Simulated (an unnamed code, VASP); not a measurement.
# GeCl (Cl-GeGe-Cl chair monolayer): VASP beside the unnamed code, part 2 of 2

One calculation is typed for both programs; each brings its own data sets. How far apart do they land? Of the first pair: The structure shown is the start of the unnamed-code relaxation below; VASP solves that cell, so the two are compared at the walk's first step.

VASP 6.6.1 and the unnamed code.

So far: Starting point; the unnamed code: relaxation, LDA; VASP: single point, LDA, start cell, pair 1.

## 3. VASP: single point, LDA, start cell, pair 1 (continued)

Level of this step: LDA; plane waves and PAW (Cl, Ge_d) (VASP).

Numbers of over 12 decimals in the logs are rounded to 6 here.

From OUTCAR (step 3):

```text
ion  position               nearest neighbor table
   1  0.667  0.333  0.437-   3 2.22
   2  0.333  0.667  0.563-   4 2.22
   3  0.667  0.333  0.490-   1 2.22   4 2.42   4 2.42   4 2.42
   4  0.333  0.667  0.510-   2 2.22   3 2.42   3 2.42   3 2.42

  LATTYP: Found a hexagonal cell.
 ALAT       =     3.9600000000
 C/A-ratio  =    10.4646464646

 Subroutine GETGRP returns: Found 12 space group operations
 (whereof 12 operations were pure point group operations)

The static configuration has the point symmetry D_3d.

 Found     19 irreducible k-points:

   k-points           NKPTS =     19   k-points in BZ     NKDIM =     19   number of bands    NBANDS=     27

   dimension x,y,z NGX =    28 NGY =   28 NGZ =  280
   dimension x,y,z NGXF=    56 NGYF=   56 NGZF=  560

   ENCUT  =  410.0 eV  30.13 Ry    5.49 a.u.   6.54  6.54 68.42*2*pi/ulx,y,z

   NELECT =      42.0000    total number of electrons

 k-points in reciprocal lattice and weights: Automatic mesh
   0.00000000  0.00000000  0.00000000       0.007
   0.08333333  0.00000000  0.00000000       0.042
   0.16666667  0.00000000  0.00000000       0.042
   0.25000000  0.00000000  0.00000000       0.042
   0.33333333  0.00000000  0.00000000       0.042
   0.41666667 -0.00000000  0.00000000       0.042
   0.50000000  0.00000000  0.00000000       0.021
   0.08333333  0.08333333  0.00000000       0.042
   0.16666667  0.08333333  0.00000000       0.083
[...]
0.33333333  0.25000000  0.00000000       0.083
   0.33333333  0.33333333  0.00000000       0.014

 dipolmoment           0.000000      0.000000     -0.000000 electrons x Angstroem

 average (electrostatic) potential at core
       1-103.9587       2-103.9587       3 -84.8126       4 -84.8126

 E-fermi :  -4.2241

 k-point     1 :       0.0000    0.0000    0.0000
  band No.  band energies     occupation
    ...
     17      -7.0233      2.00000
     18      -6.7396      2.00000
     19      -6.7396      2.00000
     20      -4.6469      1.99957
     21      -4.6469      1.99957
     22      -3.8456      0.00103
     23      -3.4233      0.00000
     24      -0.7981      0.00000
     25      -0.7981      0.00000
     26       0.5103      0.00000
    ...

 k-point     2 :       0.0833    0.0000    0.0000
  band No.  band energies     occupation
    ...
     17      -7.0739      2.00000
     18      -6.8295      2.00000
     19      -6.7553      2.00000
     20      -5.4533      2.00000
     21      -4.7792      1.99997
     22      -3.4177      0.00000
     23      -2.9413      0.00000
     24      -0.8750      0.00000
     25      -0.5150      0.00000
     26       0.6629      0.00000
    ...

 k-point     3 :       0.1667    0.0000    0.0000
  band No.  band energies     occupation
    ...
     17      -7.2096      2.00000
     18      -7.0579      2.00000
     19      -6.8000      2.00000
     20      -6.2633      2.00000
     21      -5.0682      2.00000
     22      -3.2298      0.00000
     23      -2.4449      0.00000
     24      -0.4613      0.00000
     25       0.1907      0.00000
     26       0.8768      0.00000
    ...

  Total        0.8509777      0.8509779     -5.7002475      0.0000000      0.0000000     -0.0000000
  in kB        2.4226347      2.4226353    -16.2279439      0.0000000      0.0000000     -0.0000000
  external PRESSURE =      -3.7942246 kB  Pullay stress =       0.0000000 kB

  energy-cutoff  :      410.00
  volume of cell :      562.78
      direct lattice vectors                 reciprocal lattice vectors
     3.960000000  0.000000000  0.000000000     0.252525253  0.145795505  0.000000000
    -1.980000000  3.429461000  0.000000000     0.000000000  0.291591011  0.000000000
     0.000000000  0.000000000 41.440000000     0.000000000  0.000000000  0.024131274

 POSITION                                       TOTAL-FORCE (eV/Angst)
 -----------------------------------------------------------------------------------
      1.98000      1.14315     18.10000         0.000000      0.000000      1.127019
     -0.00000      2.28631     23.34000         0.000000      0.000000     -1.127019
      1.98000      1.14315     20.32000        -0.000000     -0.000000     -0.448198
     -0.00000      2.28631     21.12000        -0.000000      0.000000      0.448198
 -----------------------------------------------------------------------------------
    total drift:                                0.000000      0.000000      0.000000

  FREE ENERGIE OF THE ION-ELECTRON SYSTEM (eV)
  ---------------------------------------------------
  free  energy   TOTEN  =       -16.5999450349 eV

  energy  without entropy=      -16.5999383948  energy(sigma->0) =      -16.59994171

 vacuum level on the upper side and lower side of the slab         1.500         1.500

 total charge
# of ion       s       p       d       tot
------------------------------------------
    1        1.606   3.439   0.000   5.045
    2        1.606   3.439   0.000   5.045
    3        1.136   1.225  10.062  12.423
    4        1.136   1.225  10.062  12.423
--------------------------------------------------
tot          5.483   9.328  20.123  34.935

[... 3 further parts left out ...]
```

## 4. Differences

Known differences besides the potentials themselves: the two LDA forms differ slightly; the unnamed code cuts the interaction across the vacuum, VASP repeats the sheet with a dipole correction (LDIPOL); the cutoff is 420 eV in the unnamed code and 410 eV in VASP; VASP's log shows a relativistic correction to its local exchange, the unnamed code's none. Total energies have different zeros and are not compared.

Forces (eV/Å; atoms numbered as in POSCAR):

```
atom       unnamed x, y, z          VASP x, y, z
 Cl1   0.000, 0.000, 1.129   0.000, 0.000, 1.127
 Cl2  0.000, 0.000, -1.129  0.000, 0.000, -1.127
 Ge3  0.000, 0.000, -0.442  0.000, 0.000, -0.448
 Ge4   0.000, 0.000, 0.442   0.000, 0.000, 0.448
```

The forces differ by 2.8 meV/Å r.m.s., which is 0.6 % of the r.m.s. force of 0.495 eV/Å (both taken over all components). Where the cell holds vacuum, a pressure given here is an average over it and none of the material.

## 5. The unnamed code: relaxation, LDA

This run makes the geometry at which the two programs are then compared.

The structure compared here is the end of the unnamed-code relaxation.

This is the run of step 2 again, met here at its other cell.

## 6. VASP: single point, LDA, relaxed cell, pair 2

The same cell, functional (in two slightly different forms), mesh and smearing now go to VASP, with its own data sets.

INCAR reads:

```
SYSTEM = GeCl
PREC = Accurate
ENCUT = 410
EDIFF = 1E-06
NELM = 120
ISMEAR = -1
SIGMA = 0.05
LREAL = .FALSE.
ALGO = Normal
GGA = CA
NBANDS = 27
LORBIT = 11
LWAVE = .FALSE.
LCHARG = .FALSE.
ISIF = 2
LDIPOL = .TRUE.
IDIPOL = 3
DIPOL = 0.5 0.5 0.5
LVHAR = .TRUE.
LASPH = .TRUE.
GGA_COMPAT = .FALSE.
EFERMI = MIDGAP
NELMDL = -8
```

POSCAR reads:

```
GeCl
1.0
    4.0568658746      0.0000000000      0.0000000000
   -2.0284329373      3.5133489072      0.0000000000
    0.0000000000      0.0000000000     41.4399999986
Cl Ge
2 2
Direct
    0.6666666667      0.3333333333      0.4398813541
    0.3333333333      0.6666666667      0.5601186459
    0.6666666667      0.3333333333      0.4917553030
    0.3333333333      0.6666666667      0.5082446970
```

KPOINTS reads:

```
Automatic mesh
0
Gamma
12 12 1
0 0 0
```

PAW data sets: Cl and Ge_d (LDA family, release 64).

The run is started by

```console
$ mpirun -np 1 vasp_std
```

What it wrote:

```text
[... set-up lines as in an earlier step ...]
 entering main loop
       N       E                     dE             d eps       ncg     rms          rms(c)
DAV:   1     0.304109023965E+03    0.30411E+03   -0.16960E+04  1234   0.119E+03
DAV:   2     0.362993670547E+02   -0.26781E+03   -0.26190E+03  1458   0.257E+02
DAV:   3    -0.149925493746E+02   -0.51292E+02   -0.50910E+02  1273   0.127E+02
DAV:   4    -0.170924614394E+02   -0.20999E+01   -0.20930E+01  1345   0.348E+01
[...]
DAV:  23    -0.167475765025E+02   -0.16002E-05   -0.27126E-08   914   0.883E-04    0.118E-04
DAV:  24    -0.167475779372E+02   -0.14347E-05   -0.39580E-08   911   0.889E-04    0.156E-04
DAV:  25    -0.167475780576E+02   -0.12038E-06   -0.28928E-09   731   0.483E-04
   1 F= -.16747578E+02 E0= -.16747403E+02  d E =-.349990E-03
```

From OUTCAR (step 6):

```text
  Total       -0.1001524     -0.1001524     -0.1462574      0.0000000     -0.0000000      0.0000000
  in kB       -0.2716692     -0.2716692     -0.3967317      0.0000000     -0.0000000      0.0000000
  external PRESSURE =      -0.3133567 kB  Pullay stress =       0.0000000 kB

 POSITION                                       TOTAL-FORCE (eV/Angst)
 -----------------------------------------------------------------------------------
      2.02843      1.17112     18.22868        -0.000000      0.000000     -0.000107
     -0.00000      2.34223     23.21132         0.000000     -0.000000      0.000107
      2.02843      1.17112     20.37834        -0.000000      0.000000     -0.014799
     -0.00000      2.34223     21.06166         0.000000      0.000000      0.014799
 -----------------------------------------------------------------------------------
    total drift:                                0.000000      0.000000      0.000000

  FREE ENERGIE OF THE ION-ELECTRON SYSTEM (eV)
  ---------------------------------------------------
  free  energy   TOTEN  =       -16.7475780576 eV

  energy  without entropy=      -16.7472280676  energy(sigma->0) =      -16.74740306

[... 1 part as in an earlier step ...]

[... 2 further parts left out ...]
[key lines of the parts left out:]
E-fermi :  -4.5834
```

## 7. Comparison

Compared:

```
              quantity  unnamed  VASP  difference
gap on the k mesh (eV)   0.306  0.338      -0.032
```

The largest component of a force difference here is 15 meV/Å. A gap on the mesh is an upper bound, since the band edges may lie between its points. Where the cell holds vacuum, a pressure given here is an average over it and none of the material.

## 8. Results

```
r.m.s. force difference (single point, LDA, start cell, pair 1)           : 0.56 % of the r.m.s. force
difference in gap on the k mesh (single point, LDA, relaxed cell, pair 2) : -0.032 eV
r.m.s. force difference (single point, LDA, relaxed cell, pair 2)         : 6.2 meV/Å
```

In words: The r.m.s. force difference is 6.2 meV/Å (single point, LDA, relaxed cell, pair 2), within the 12 meV/Å picked in this series as the mark of a large difference. How closely two codes agree says nothing of how well the functional describes the real material.

[Lines on the potential files, build, host, timing and source positions are cut from VASP's logs without a mark.]

[Logs are printed without paths, hosts, clocks, repeated set-up lines and the standing remarks that a program may print on its own settings, such as how far it seeks lower states.]

[Hosts, paths, dates, database ids (printed as entryN), source tags and the programs' standing remarks are cut or masked in the printed files.]

[VASP runs that did not converge can be left out without a line of their own.]
